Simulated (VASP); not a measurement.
Calculation: PBE GGA with D3 dispersion (Becke-Johnson damping), VASP's PBE PAW potentials (set 64) (plane waves; VASP).

VASP input:

### KPOINTS
```
Automatic
0
G
5 5 1
```

**INCAR**
```
SYSTEM = Ir slab of MoS2/Ir
PREC = Normal
ENCUT = 350
EDIFF = 1E-6
NELM = 100
ALGO = Normal
LREAL = Auto
LASPH = .TRUE.
ISMEAR = 1
SIGMA = 0.1
GGA = PE
IVDW = 12
LMAXMIX = 6
LWAVE = .FALSE.
LCHARG = .FALSE.
NELMIN = 4
LDIPOL = .TRUE.
IDIPOL = 3
DIPOL = 0.5 0.5 0.5
SYMPREC = 1E-4
LVHAR = .TRUE.
LORBIT = 11
```

POSCAR:
```
Ir slab of MoS2/Ir
1.0
  5.4732800000   0.0000000000   0.0000000000
 -2.7366400000   4.7400000000   0.0000000000
  0.0000000000   0.0000000000  21.6510750000
Ir
16
Cartesian
 -2.7366400000   4.7400000000   7.5491234102
  1.3683172634   0.7900015800   9.7299970693
  0.0000027366   1.5799984200  11.9210779307
  2.7366400000   4.7400000000  14.1019515898
 -1.3683200000   2.3700000000   7.5491234102
 -0.0000027366   3.1600015800   9.7299970693
 -1.3683172634   3.9499984200  11.9210779307
  4.1049600000   2.3700000000  14.1019515898
  0.0000000000   4.7400000000   7.5491234102
  4.1049572634   0.7900015800   9.7299970693
  2.7366427366   1.5799984200  11.9210779307
  0.0000000000   4.7400000000  14.1019515898
  1.3683200000   2.3700000000   7.5491234102
  2.7366372634   3.1600015800   9.7299970693
  1.3683227366   3.9499984200  11.9210779307
  1.3683200000   2.3700000000  14.1019515898
```

POTCAR, in this order: Ir (PBE.64 set). Program: vasp_std. Read from the step before: WAVECAR.

Output of the run:

File OSZICAR:
```
       N       E                     dE             d eps       ncg     rms          rms(c)
DAV:   1    -0.134383731243E+03   -0.13438E+03   -0.69291E-05  1352   0.448E-02    0.316E-02
DAV:   2    -0.134383859145E+03   -0.12790E-03   -0.62511E-04  1576   0.176E-01    0.108E-01
DAV:   3    -0.134383710728E+03    0.14842E-03   -0.30173E-04  1602   0.130E-01    0.689E-03
DAV:   4    -0.134383712132E+03   -0.14040E-05   -0.11685E-05  1216   0.144E-02    0.332E-03
DAV:   5    -0.134383712113E+03    0.18750E-07   -0.39103E-07   562   0.508E-03
   1 F= -.14296063E+03 E0= -.14296308E+03  d E =0.734086E-02
```

OUTCAR:
```
------------------------ aborting loop because EDIFF is reached ----------------------------------------
 Edisp (eV)   -8.57692
  FORCE on cell =-STRESS in cart. coord.  units (eV):
  Direction    XX          YY          ZZ          XY          YZ          ZX
  --------------------------------------------------------------------------------------
  Total     -22.16909   -22.16910    -0.25337     0.00000    -0.00000     0.00000
  in kB     -63.23435   -63.23436    -0.72270     0.00000    -0.00000     0.00000
  external pressure =      -42.40 kB  Pullay stress =        0.00 kB
  volume of cell :      561.70
      direct lattice vectors                 reciprocal lattice vectors
     5.473280000  0.000000000  0.000000000     0.182705800  0.105485232  0.000000000
    -2.736640000  4.740000000  0.000000000     0.000000000  0.210970464  0.000000000
     0.000000000  0.000000000 21.651075000     0.000000000  0.000000000  0.046187083
 POSITION                                       TOTAL-FORCE (eV/Angst)
 -----------------------------------------------------------------------------------
      0.00000      0.00000      7.54912        -0.000000     -0.000000     -0.012605
      1.36832      0.79000      9.73000        -0.000000     -0.000000      0.008363
      0.00000      1.58000     11.92108        -0.000000      0.000000     -0.008363
      0.00000      0.00000     14.10195         0.000000      0.000000      0.012605
     -1.36832      2.37000      7.54912        -0.000000     -0.000000     -0.012605
     -0.00000      3.16000      9.73000        -0.000000     -0.000000      0.008363
     -1.36832      3.95000     11.92108         0.000000      0.000000     -0.008363
     -1.36832      2.37000     14.10195         0.000000     -0.000000      0.012605
      2.73664      0.00000      7.54912        -0.000000     -0.000000     -0.012605
      4.10496      0.79000      9.73000         0.000000      0.000000      0.008363
      2.73664      1.58000     11.92108        -0.000000     -0.000000     -0.008363
      2.73664      0.00000     14.10195         0.000000     -0.000000      0.012605
      1.36832      2.37000      7.54912        -0.000000      0.000000     -0.012605
      2.73664      3.16000      9.73000        -0.000000      0.000000      0.008363
      1.36832      3.95000     11.92108         0.000000      0.000000     -0.008363
      1.36832      2.37000     14.10195         0.000000     -0.000000      0.012605
 -----------------------------------------------------------------------------------
    total drift:                               -0.000000      0.000000      0.000000
  FREE ENERGIE OF THE ION-ELECTRON SYSTEM (eV)
  ---------------------------------------------------
  free  energy   TOTEN  =      -142.9606284037 eV

  energy  without entropy=     -142.9679692670  energy(sigma->0) =     -142.96307536

 total charge

# of ion       s       p       d       tot
------------------------------------------
    1        0.664   0.563   6.907   8.135
    2        0.668   0.730   6.954   8.352
    3        0.668   0.730   6.954   8.352
    4        0.664   0.563   6.907   8.135
    5        0.664   0.563   6.907   8.135
    6        0.668   0.730   6.954   8.352
    7        0.668   0.730   6.954   8.352
    8        0.664   0.563   6.907   8.135
    9        0.664   0.563   6.907   8.135
   10        0.668   0.730   6.954   8.352
   11        0.668   0.730   6.954   8.352
   12        0.664   0.563   6.907   8.135
   13        0.664   0.563   6.907   8.135
   14        0.668   0.730   6.954   8.352
   15        0.668   0.730   6.954   8.352
   16        0.664   0.563   6.907   8.135
--------------------------------------------------
tot         10.658  10.350 110.888 131.895
```
(Selected blocks of OUTCAR.)

The cell is a four-layer Ir(111) slab with vacuum, built from Ir (fcc). Its in-plane lattice is strained to match MoS2 in the MoS2/Ir contact and held fixed, so the in-plane stress isn't that of a slab at Ir's own lattice constant.
